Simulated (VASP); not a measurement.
VASP runs on Ag (space group Fm-3m) share one base input (PBE GGA, plane waves, VASP's PBE PAW potentials (set 64)) and change the settings named in each case.

**POSCAR**
```
Ag
1
    0.0000000000     2.0607990000     2.0607990000
    2.0607990000     0.0000000000     2.0607990000
    2.0607990000     2.0607990000     0.0000000000
Ag
1
Direct
  0.0000000000   0.0000000000   0.0000000000
```

### KPOINTS
```
Automatic mesh
0
Gamma
9 9 9
0 0 0
```

**INCAR**
```
# general
SYSTEM  = Ag
PREC    = Accurate
ENCUT   = 300
LREAL   = .FALSE.
LASPH   = .TRUE.

# electronic loop
EDIFF   = 1E-6   # SCF stop (eV)
NELM    = 100
ALGO    = Normal   # blocked Davidson
LMAXMIX = 4

# smearing
ISMEAR  = 0   # Gaussian
SIGMA   = 0.272

# functional
GGA     = PE

# ions
ISIF    = 2

# output
LWAVE   = .FALSE.
LCHARG  = .FALSE.
```

POTCAR, in this order: Ag (PBE.64 set). Program: vasp_std.

```tsv
change	E(σ→0) (eV/atom)	pressure (GPa)	−TS (eV)
base run	-2.7421	1.39	-0.0047
GGA = PS	-3.3221	-5.61	-0.0046
GGA_COMPAT = .FALSE., LNONCOLLINEAR = .TRUE., LSORBIT = .TRUE., MAGMOM = 0.0 0.0 0.0, program vasp_ncl	-2.7688	…	-0.0047
KPOINTS 3×3×3 Γ-centred mesh	-3.0479	-1.51	-0.0272
```

**Question.** Some entries are withheld; supply them.

**Answer.** 
- GGA_COMPAT = .FALSE., LNONCOLLINEAR = .TRUE., LSORBIT = .TRUE., MAGMOM = 0.0 0.0 0.0, program vasp_ncl, pressure (GPa): 1.27

Energies of different potentials or functionals have different zeros.  At 300 eV the pressure can carry a Pulay error.

Left out are runs that ran out of time, are held back, or changed the cell or the kind of run, fixed moments of cells without a moment, rows past the twelfth, gaps on odd meshes, pressures of charged cells and columns that move by less than the noise.

The structure comes from a computed database's Ag entry; how it stands against other phases isn't given here. The cell was not relaxed at this level, its lattice was scaled by up to 2.5 %.
